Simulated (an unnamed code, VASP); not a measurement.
# Te2Pt in two plane-wave programs, part 2 of 2

Wanted: the spread between two codes on one cell, functional and k mesh. The cell is taken from a series of runs on this material, whose earlier steps may have relaxed, scaled, displaced or heated it; both programs get it as it stands.

VASP 6.6.1 and the unnamed code.

So far: The starting structure; the unnamed code: zone-centre phonons, PBE.

## Step 3: VASP: zone-centre phonons, PBE

Level of this step: PBE; plane waves and PAW (Pt, Te) (VASP).

The same cell, functional, mesh and smearing now go to VASP, with its own data sets.

Lines of VASP's logs that name or quote its potential files are left out.

INCAR

```
SYSTEM = Te2Pt
PREC = Accurate
ENCUT = 500
EDIFF = 1E-08
NELM = 120
ISMEAR = 1
SIGMA = 0.2
LREAL = .FALSE.
ALGO = Normal
GGA = PE
NBANDS = 17
LASPH = .TRUE.
LORBIT = 11
LWAVE = .FALSE.
LCHARG = .FALSE.
ISIF = 2
IBRION = 8
GGA_COMPAT = .FALSE.
NELMDL = -8
KPAR = 2
```

POSCAR

```
Te2Pt
1.0
    3.7864700507      0.0000000000      0.0000000000
   -1.8932350253      3.3805971697      0.0000000000
    0.0000000000      0.0000000000     31.0000000000
Pt Te
1 2
Direct
    0.3372931906      0.6745863812      0.3225806452
    0.6646867380      0.3293734761      0.3734176938
    0.6646867380      0.3293734761      0.2717435966
```

KPOINTS

```
Automatic mesh
0
Gamma
12 12 1
0 0 0
```

The projector-augmented-wave data sets are Pt and Te (PBE family, release 64).

The run is started by

```
mpirun -np 2 vasp_std
```

Numbers of over 12 decimals in the logs are rounded to 6 here.

The log of the run:

```text
[banner, memory and clock lines left out]
running    2 mpi-ranks, on    1 nodes
 distrk:  each k-point on    1 cores,    2 groups
 distr:  one band on    1 cores,    1 groups

 POSCAR found type information on POSCAR PtTe
 POSCAR found :  2 types and       3 ions
 LDA part: xc-table for (Slater+PW92), standard interpolation
 POSCAR, INCAR and KPOINTS ok, starting setup
 FFT: planning ... GRIDC
 FFT: planning ... GRID_SOFT
 FFT: planning ... GRID
 WAVECAR not read
 entering main loop
       N       E                     dE             d eps       ncg     rms          rms(c)
DAV:   1     0.159983859550E+03    0.15998E+03   -0.63441E+03  1462   0.861E+02
DAV:   2     0.550917385275E+01   -0.15447E+03   -0.14648E+03  2389   0.146E+02
DAV:   3    -0.125347764047E+02   -0.18044E+02   -0.17813E+02  1794   0.611E+01
DAV:   4    -0.129090825787E+02   -0.37431E+00   -0.37320E+00  2161   0.104E+01
DAV:   5    -0.129162426946E+02   -0.71601E-02   -0.71596E-02  2326   0.140E+00
DAV:   6    -0.129163154820E+02   -0.72787E-04   -0.72787E-04  2172   0.111E-01
DAV:   7    -0.129163186349E+02   -0.31529E-05   -0.31530E-05  2353   0.202E-02
DAV:   8    -0.129163187018E+02   -0.66876E-07   -0.66800E-07  2202   0.227E-03    0.133E+01
DAV:   9    -0.126879660980E+02    0.22835E+00   -0.14461E+00  1491   0.944E+00    0.817E+00
DAV:  10    -0.127288962116E+02   -0.40930E-01   -0.13322E+00  1722   0.974E+00    0.275E+00
DAV:  11    -0.125721092363E+02    0.15679E+00   -0.55557E-01  1646   0.618E+00    0.411E-01
DAV:  12    -0.125746631191E+02   -0.25539E-02   -0.39359E-02  1929   0.116E+00    0.293E-01
DAV:  13    -0.125740044401E+02    0.65868E-03   -0.21715E-03  1896   0.365E-01    0.141E-01
DAV:  14    -0.125739787816E+02    0.25658E-04   -0.10709E-04  2013   0.641E-02    0.749E-02
[...]
DAV:  26    -0.125741057372E+02   -0.20276E-06   -0.48525E-09  1442   0.450E-04    0.309E-04
DAV:  27    -0.125741057780E+02   -0.40774E-07    0.70708E-11  1553   0.108E-04    0.159E-04
DAV:  28    -0.125741059298E+02   -0.15174E-06   -0.27295E-09  1458   0.267E-04    0.196E-04
DAV:  29    -0.125741059486E+02   -0.18837E-07    0.28053E-10  1546   0.887E-05    0.128E-04
DAV:  30    -0.125741059784E+02   -0.29786E-07   -0.78761E-11  1482   0.156E-04    0.319E-05
DAV:  31    -0.125741059888E+02   -0.10419E-07    0.36159E-10  1483   0.376E-05    0.116E-05
DAV:  32    -0.125741059998E+02   -0.11031E-07    0.36389E-10  1255   0.226E-05    0.257E-05
DAV:  33    -0.125741060001E+02   -0.22465E-09    0.40455E-10  1327   0.948E-06
   1 F= -.12574106E+02 E0= -.12572360E+02  d E =-.523945E-02
 Linear response reoptimize wavefunctions to high precision
DAV:   1    -0.125741060003E+02   -0.28876E-09    0.40893E-10  1166   0.789E-06
DAV:   2    -0.125741060003E+02    0.10914E-10    0.41163E-10  1346   0.193E-06
 Linear response DOF=           6
 Linear response progress:
  Degree of freedom:   1/  6
       N       E                     dE             d eps       ncg     rms          rms(c)
RMM:   1    -0.258642359034E+00   -0.25864E+00   -0.27510E-01  4590   0.327E+00
RMM:   2    -0.254398151669E+00    0.42442E-02   -0.62155E-03  3845   0.460E-01    0.165E-01
RMM:   3    -0.254521304927E+00   -0.12315E-03   -0.29915E-04  3815   0.109E-01    0.999E-02
RMM:   4    -0.255160879761E+00   -0.63957E-03   -0.44704E-04  3995   0.118E-01    0.187E-02
RMM:   5    -0.255096720333E+00    0.64159E-04   -0.27384E-05  4007   0.322E-02    0.787E-03
RMM:   6    -0.255085893756E+00    0.10827E-04   -0.30049E-06  4093   0.101E-02    0.170E-03
RMM:   7    -0.255073388014E+00    0.12506E-04   -0.72723E-07  4270   0.440E-03    0.103E-03
RMM:   8    -0.255065298874E+00    0.80891E-05   -0.29230E-07  4338   0.116E-03    0.442E-04
RMM:   9    -0.255061218095E+00    0.40808E-05   -0.53936E-08  4355   0.682E-04    0.124E-04
RMM:  10    -0.255060816730E+00    0.40136E-06   -0.16217E-07  4336   0.225E-04    0.245E-05
RMM:  11    -0.255061120925E+00   -0.30419E-06    0.59559E-10  4568   0.622E-05    0.171E-05
RMM:  12    -0.255061345143E+00   -0.22422E-06   -0.17900E-08  4341   0.364E-05    0.306E-06
RMM:  13    -0.255061404858E+00   -0.59715E-07   -0.11233E-09  4653   0.126E-05    0.209E-06
RMM:  14    -0.255061389063E+00    0.15795E-07    0.27544E-10  4109   0.590E-06    0.647E-07
RMM:  15    -0.255061382816E+00    0.62474E-08    0.31954E-10  3572   0.453E-06    0.139E-07
 first order change of Fermi-energy  -0.60475E-03
 force on displaced ion       1 direction 1 :  -6.095  -0.021   0.000
 Linear response progress:
  Degree of freedom:   2/  6
       N       E                     dE             d eps       ncg     rms          rms(c)
RMM:   1    -0.258980593810E+00   -0.25898E+00   -0.27511E-01  2679   0.327E+00
RMM:   2    -0.254636691409E+00    0.43439E-02   -0.63506E-03  2240   0.463E-01    0.166E-01
RMM:   3    -0.254776434434E+00   -0.13974E-03   -0.26691E-04  2220   0.104E-01    0.102E-01
RMM:   4    -0.255402621062E+00   -0.62619E-03   -0.40248E-04  2352   0.114E-01    0.178E-02
RMM:   5    -0.255337257037E+00    0.65364E-04   -0.21849E-05  2398   0.291E-02    0.807E-03
RMM:   6    -0.255316075574E+00    0.21181E-04   -0.42845E-06  2442   0.113E-02    0.179E-03
RMM:   7    -0.255307017403E+00    0.90582E-05   -0.57400E-07  2530   0.438E-03    0.104E-03
RMM:   8    -0.255299481218E+00    0.75362E-05   -0.86593E-08  2550   0.124E-03    0.548E-04
[...]
first order change of Fermi-energy  -0.76223E-01
 force on displaced ion       1 direction 2 :  -0.000  -5.901   0.000
 Linear response progress:
  Degree of freedom:   3/  6
       N       E                     dE             d eps       ncg     rms          rms(c)
RMM:   1    -0.288215734711E+00   -0.28822E+00   -0.26259E-01  2735   0.321E+00
RMM:   2    -0.283155685146E+00    0.50600E-02   -0.64078E-03  2275   0.495E-01    0.202E-01
RMM:   3    -0.283317840825E+00   -0.16216E-03   -0.60598E-04  2528   0.122E-01    0.120E-01
RMM:   4    -0.283386693484E+00   -0.68853E-04   -0.34689E-04  2531   0.732E-02    0.817E-02
RMM:   5    -0.283680611265E+00   -0.29392E-03   -0.14903E-04  2558   0.612E-02    0.774E-03
RMM:   6    -0.283671694356E+00    0.89169E-05   -0.38240E-06  2538   0.118E-02    0.533E-03
RMM:   7    -0.283646838362E+00    0.24856E-04   -0.24905E-06  2534   0.822E-03    0.143E-03
RMM:   8    -0.283651325603E+00   -0.44872E-05   -0.30824E-07  2548   0.330E-03    0.952E-04
RMM:   9    -0.283646919423E+00    0.44062E-05   -0.57497E-08  2599   0.111E-03    0.394E-04
RMM:  10    -0.283646704235E+00    0.21519E-06   -0.32840E-08  2576   0.559E-04    0.150E-04
RMM:  11    -0.283647230951E+00   -0.52672E-06   -0.85483E-08  2627   0.307E-04    0.420E-05
RMM:  12    -0.283647279564E+00   -0.48614E-07   -0.12557E-07  2717   0.798E-05    0.352E-05
RMM:  13    -0.283647387211E+00   -0.10765E-06    0.40432E-08  2788   0.153E-04    0.344E-05
RMM:  14    -0.283647356929E+00    0.30282E-07   -0.19528E-08  2748   0.733E-05    0.276E-05
RMM:  15    -0.283647332768E+00    0.24162E-07    0.74054E-08  2760   0.533E-05    0.108E-05
RMM:  16    -0.283647332035E+00    0.73256E-09   -0.25850E-08  2750   0.309E-05    0.418E-06
 first order change of Fermi-energy  -0.25698E-03
 force on displaced ion       1 direction 3 :   0.000   0.000  -5.078
 Linear response progress:
  Degree of freedom:   4/  6
       N       E                     dE             d eps       ncg     rms          rms(c)
RMM:   1    -0.402515653560E-01   -0.40252E-01    0.27069E-02  6192   0.103E+00
RMM:   2    -0.397277441740E-01    0.52382E-03   -0.17416E-03  4118   0.216E-01    0.728E-02
RMM:   3    -0.396426239696E-01    0.85120E-04   -0.10626E-04  4094   0.576E-02    0.459E-02
RMM:   4    -0.395646970819E-01    0.77927E-04   -0.21890E-05  4291   0.268E-02    0.148E-02
RMM:   5    -0.395454246774E-01    0.19272E-04   -0.26735E-06  4451   0.882E-03    0.483E-03
RMM:   6    -0.395439509702E-01    0.14737E-05   -0.37983E-07  4449   0.368E-03    0.311E-03
RMM:   7    -0.395432951563E-01    0.65581E-06   -0.36148E-07  4440   0.198E-03    0.981E-04
RMM:   8    -0.395428497252E-01    0.44543E-06    0.81970E-08  4493   0.619E-04    0.127E-04
RMM:   9    -0.395427425163E-01    0.10721E-06   -0.96634E-08  4548   0.206E-04    0.627E-05
RMM:  10    -0.395426944566E-01    0.48060E-07   -0.55269E-08  4493   0.757E-05    0.335E-05
RMM:  11    -0.395426658898E-01    0.28567E-07   -0.56958E-08  4504   0.457E-05    0.121E-05
RMM:  12    -0.395426841353E-01   -0.18246E-07   -0.52831E-08  4652   0.128E-05    0.497E-06
RMM:  13    -0.395426909495E-01   -0.68142E-08   -0.43032E-09  4416   0.982E-06    0.235E-06
 first order change of Fermi-energy   0.19369E-04
 force on displaced ion       2 direction 1 :  -3.384  -0.002  -0.011
 Linear response progress:
  Degree of freedom:   5/  6
       N       E                     dE             d eps       ncg     rms          rms(c)
RMM:   1    -0.409826706201E-01   -0.40983E-01    0.29207E-02  3592   0.104E+00
RMM:   2    -0.403890453805E-01    0.59363E-03   -0.18161E-03  2380   0.222E-01    0.774E-02
RMM:   3    -0.403107901714E-01    0.78255E-04   -0.11227E-04  2378   0.606E-02    0.494E-02
RMM:   4    -0.402453333703E-01    0.65457E-04   -0.24092E-05  2544   0.286E-02    0.173E-02
RMM:   5    -0.402313101701E-01    0.14023E-04   -0.90767E-06  2590   0.134E-02    0.909E-03
RMM:   6    -0.402265610133E-01    0.47492E-05   -0.28316E-06  2583   0.680E-03    0.354E-03
RMM:   7    -0.402257625870E-01    0.79843E-06   -0.50300E-07  2595   0.254E-03    0.941E-04
RMM:   8    -0.402254992880E-01    0.26330E-06   -0.57539E-08  2627   0.661E-04    0.397E-04
RMM:   9    -0.402252521148E-01    0.24717E-06    0.89984E-09  2613   0.348E-04    0.132E-04
RMM:  10    -0.402251745603E-01    0.77555E-07   -0.11894E-08  2612   0.152E-04    0.454E-05
RMM:  11    -0.402251353817E-01    0.39179E-07   -0.27694E-08  2633   0.540E-05    0.129E-05
RMM:  12    -0.402251396026E-01   -0.42209E-08   -0.43583E-08  2650   0.258E-05    0.700E-06
 first order change of Fermi-energy   0.39232E-01
 force on displaced ion       2 direction 2 :  -0.000  -3.401  -0.102
 Linear response progress:
  Degree of freedom:   6/  6
       N       E                     dE             d eps       ncg     rms          rms(c)
RMM:   1    -0.768067651496E-01   -0.76807E-01    0.35830E-02  3415   0.102E+00
RMM:   2    -0.764803507783E-01    0.32641E-03   -0.17309E-03  2364   0.226E-01    0.192E-01
RMM:   3    -0.763349332233E-01    0.14542E-03   -0.30260E-04  2557   0.833E-02    0.121E-01
RMM:   4    -0.763245116009E-01    0.10422E-04   -0.34952E-04  2607   0.720E-02    0.818E-02
RMM:   5    -0.761884289287E-01    0.13608E-03   -0.94775E-05  2582   0.411E-02    0.158E-02
RMM:   6    -0.761867129892E-01    0.17159E-05   -0.42781E-06  2558   0.100E-02    0.113E-02
RMM:   7    -0.761909803645E-01   -0.42674E-05   -0.20781E-06  2589   0.889E-03    0.458E-03
RMM:   8    -0.761896312098E-01    0.13492E-05   -0.10109E-06  2606   0.466E-03    0.934E-04
RMM:   9    -0.761901232947E-01   -0.49208E-06   -0.62229E-08  2601   0.108E-03    0.558E-04
RMM:  10    -0.761909685168E-01   -0.84522E-06   -0.47565E-08  2612   0.521E-04    0.276E-04
RMM:  11    -0.761918926442E-01   -0.92413E-06   -0.65660E-10  2650   0.269E-04    0.134E-04
RMM:  12    -0.761932574914E-01   -0.13648E-05    0.49497E-08  2649   0.287E-04    0.825E-05
RMM:  13    -0.761936973632E-01   -0.43987E-06   -0.14670E-07  2718   0.125E-04    0.707E-05
RMM:  14    -0.761945783307E-01   -0.88097E-06   -0.75644E-08  2704   0.172E-04    0.352E-05
RMM:  15    -0.761946437089E-01   -0.65378E-07   -0.45675E-08  2780   0.725E-05    0.183E-05
RMM:  16    -0.761946563336E-01   -0.12625E-07   -0.36570E-08  2762   0.355E-05    0.999E-06
RMM:  17    -0.761946613026E-01   -0.49690E-08   -0.52528E-08  2810   0.356E-05    0.580E-06
 first order change of Fermi-energy  -0.10001E+01
 force on displaced ion       2 direction 3 :  -0.000  -0.123  -6.543
 Linear response finished
```

Parts of OUTCAR (step 3):

```text
ion  position               nearest neighbor table
   1  0.337  0.675  0.323-   2 2.72   3 2.72   2 2.73   3 2.73   2 2.73   3 2.73
   2  0.665  0.329  0.373-   1 2.72   1 2.73   1 2.73   3 3.15
   3  0.665  0.329  0.272-   1 2.72   1 2.73   1 2.73   2 3.15

  LATTYP: Found a base centered orthorhombic cell.
 ALAT       =     3.7864700507
 B/A-ratio  =     1.7856193893
 C/A-ratio  =     8.1870448161

 Subroutine GETGRP returns: Found  4 space group operations
 (whereof  2 operations were pure point group operations)

The static configuration has the point symmetry C_1h.
 The point group associated with its full space group is C_2v.

 Found     43 irreducible k-points:

   k-points           NKPTS =     43   k-points in BZ     NKDIM =     43   number of bands    NBANDS=     17

   dimension x,y,z NGX =    28 NGY =   28 NGZ =  240
   dimension x,y,z NGXF=    56 NGYF=   56 NGZF=  480

   ENCUT  =  500.0 eV  36.75 Ry    6.06 a.u.   6.90  7.06 56.52*2*pi/ulx,y,z

   NELECT =      22.0000    total number of electrons

 k-points in reciprocal lattice and weights: Automatic mesh
   0.00000000  0.00000000  0.00000000       0.007
   0.08333333 -0.00000000  0.00000000       0.028
   0.16666667 -0.00000000  0.00000000       0.028
   0.25000000  0.00000000  0.00000000       0.028
   0.33333333 -0.00000000  0.00000000       0.028
   0.41666667 -0.00000000  0.00000000       0.028
   0.50000000  0.00000000  0.00000000       0.014
   0.00000000  0.08333333  0.00000000       0.014
   0.08333333  0.08333333  0.00000000       0.028
[...]
0.16666667  0.41666667  0.00000000       0.014
   0.00000000  0.50000000  0.00000000       0.007

 average (electrostatic) potential at core
       1 -76.2389       2 -97.1026       3 -97.1026

  Total        1.0005468      0.3057182     -0.0747417      0.0000000      0.0000000      0.0000000
  in kB        4.0397857      1.2343611     -0.3017755      0.0000000      0.0000000      0.0000000
  external PRESSURE =       1.6574571 kB  Pullay stress =       0.0000000 kB

  energy-cutoff  :      500.00
  volume of cell :      396.82
      direct lattice vectors                 reciprocal lattice vectors
     3.786470051  0.000000000  0.000000000     0.264098220  0.147902863  0.000000000
    -1.893235025  3.380597170  0.000000000     0.000000000  0.295805726  0.000000000
     0.000000000  0.000000000 31.000000000     0.000000000  0.000000000  0.032258065

 POSITION                                       TOTAL-FORCE (eV/Angst)
 -----------------------------------------------------------------------------------
      0.00000      2.28050     10.00000        -0.000000     -0.001054      0.000000
      1.89324      1.11348     11.57595         0.000000      0.000527     -0.019361
      1.89324      1.11348      8.42405         0.000000      0.000527      0.019361
 -----------------------------------------------------------------------------------
    total drift:                                0.000000     -0.000112      0.000018

 Eigenvectors and eigenvalues of the dynamical matrix
 ----------------------------------------------------

   1 f  =    4.493950 THz    28.236321 2PiTHz  149.902038 cm-1    18.585476 meV
             X         Y         Z           dx          dy          dz
      0.000000  2.280505 10.000000     0.000000    0.011471   -0.000000
      1.893235  1.113479 11.575949    -0.000000   -0.006969   -0.707026
      1.893235  1.113479  8.424051    -0.000000   -0.006969    0.707026

   2 f  =    3.670283 THz    23.061070 2PiTHz  122.427475 cm-1    15.179065 meV
             X         Y         Z           dx          dy          dz
      0.000000  2.280505 10.000000     0.752915    0.000000   -0.000000
      1.893235  1.113479 11.575949    -0.465359   -0.000000    0.000000
      1.893235  1.113479  8.424051    -0.465359   -0.000000   -0.000000

   3 f  =    3.610323 THz    22.684328 2PiTHz  120.427408 cm-1    14.931089 meV
             X         Y         Z           dx          dy          dz
      0.000000  2.280505 10.000000    -0.000000    0.752987   -0.000000
      1.893235  1.113479 11.575949     0.000000   -0.465179    0.010694
      1.893235  1.113479  8.424051     0.000000   -0.465179   -0.010694

   4 f  =    3.362692 THz    21.128419 2PiTHz  112.167342 cm-1    13.906972 meV
             X         Y         Z           dx          dy          dz
      0.000000  2.280505 10.000000     0.000000    0.000000    0.745330
      1.893235  1.113479 11.575949    -0.000000   -0.098072   -0.461111
      1.893235  1.113479  8.424051     0.000000    0.098072   -0.461111

   5 f  =    2.703197 THz    16.984690 2PiTHz   90.168956 cm-1    11.179521 meV
             X         Y         Z           dx          dy          dz
      0.000000  2.280505 10.000000     0.000000    0.000000   -0.104456
      1.893235  1.113479 11.575949    -0.000000   -0.700273    0.064519
      1.893235  1.113479  8.424051     0.000000    0.700273    0.064519

   6 f  =    2.670030 THz    16.776296 2PiTHz   89.062630 cm-1    11.042354 meV
             X         Y         Z           dx          dy          dz
      0.000000  2.280505 10.000000    -0.000000    0.000000   -0.000000
      1.893235  1.113479 11.575949     0.707107   -0.000000    0.000000
      1.893235  1.113479  8.424051    -0.707107    0.000000    0.000000

   7 f/i=    0.000454 THz     0.002854 2PiTHz    0.015153 cm-1     0.001879 meV
             X         Y         Z           dx          dy          dz
      0.000000  2.280505 10.000000     0.658118    0.000000    0.000000
      1.893235  1.113479 11.575949     0.532391    0.000000    0.000000
      1.893235  1.113479  8.424051     0.532391    0.000000    0.000000

   8 f/i=    0.001177 THz     0.007395 2PiTHz    0.039259 cm-1     0.004867 meV
             X         Y         Z           dx          dy          dz
      0.000000  2.280505 10.000000    -0.000000    0.000000    0.658463
      1.893235  1.113479 11.575949    -0.000000   -0.000078    0.532178
      1.893235  1.113479  8.424051    -0.000000    0.000078    0.532178

   9 f/i=    0.001438 THz     0.009034 2PiTHz    0.047958 cm-1     0.005946 meV
             X         Y         Z           dx          dy          dz
      0.000000  2.280505 10.000000     0.000000   -0.657936    0.000000
      1.893235  1.113479 11.575949     0.000000   -0.532504   -0.000089
      1.893235  1.113479  8.424051     0.000000   -0.532504    0.000089

 ELASTIC MODULI CONTR FROM IONIC RELAXATION (kBar)
 Direction    XX          YY          ZZ          XY          YZ          ZX
 --------------------------------------------------------------------------------
 XX        -158.3540    -62.0230   -153.7573     -0.0000      0.0000     -0.0000
 YY         -62.0230   -132.3325   -142.2183     -0.0000      0.0000      0.0000
 ZZ        -153.7573   -142.2183   -211.5238     -0.0000      0.0000      0.0000
 XY          -0.0000     -0.0000     -0.0000    -28.4118     -0.0000     -0.0000
 YZ           0.0000      0.0000      0.0000     -0.0000    -70.3463     -0.0000
 ZX          -0.0000      0.0000      0.0000     -0.0000     -0.0000    -68.1440
 --------------------------------------------------------------------------------
```

## Step 4: Comparison

Known differences besides the potentials themselves: the unnamed code cuts the interaction across the vacuum, VASP repeats the sheet without a dipole correction; the data sets hold 50 valence electrons in the unnamed code (on its PAW soft_1 files) and 22 in VASP; the cutoff is 420 eV in the unnamed code and 500 eV in VASP. Total energies have different zeros and are not compared.

The two programs side by side:

| quantity | unnamed code | VASP | difference |
| --- | --- | --- | --- |
| optical mode 1 (cm⁻¹) | 88.9 | 89.1 | -0.14 % |
| optical mode 2 (cm⁻¹) | 90.4 | 90.2 | +0.23 % |
| optical mode 3 (cm⁻¹) | 112.2 | 112.2 | -0.02 % |
| optical mode 4 (cm⁻¹) | 120.4 | 120.4 | -0.05 % |
| optical mode 5 (cm⁻¹) | 122.3 | 122.4 | -0.12 % |
| optical mode 6 (cm⁻¹) | 149.8 | 149.9 | -0.08 % |

Modes are paired by rising frequency, not by their patterns, so a pair may set unlike modes beside each other; they are those without the splitting of longitudinal modes. Where the cell holds vacuum, a pressure given here is an average over it and none of the material.

## Step 5: Results

```
r.m.s. difference of the optical zone-centre modes, each program's sorted by frequency (zone-centre phonons, PBE) : 0.13 cm⁻¹
```

What this shows: The r.m.s. difference of the optical zone-centre modes, each program's sorted by frequency is 0.13 cm⁻¹ (zone-centre phonons, PBE). The data sets hold unlike numbers of valence electrons (50 in the unnamed code and 22 in VASP), so part of the differences may come from the potentials. Such differences can come from data sets, numerical settings and the points named under the comparisons, not from the functional's error against experiment.

[Lines on the potential files, build, host, timing and source positions are cut from VASP's logs without a mark.]

[Logs are printed without paths, hosts, clocks, repeated set-up lines and the standing remarks that a program may print on its own settings, such as how far it seeks lower states.]

[Hosts, paths, dates, database ids (printed as entryN), source tags and the programs' standing remarks are cut or masked in the printed files.]

[VASP runs that did not converge can be left out without a line of their own.]
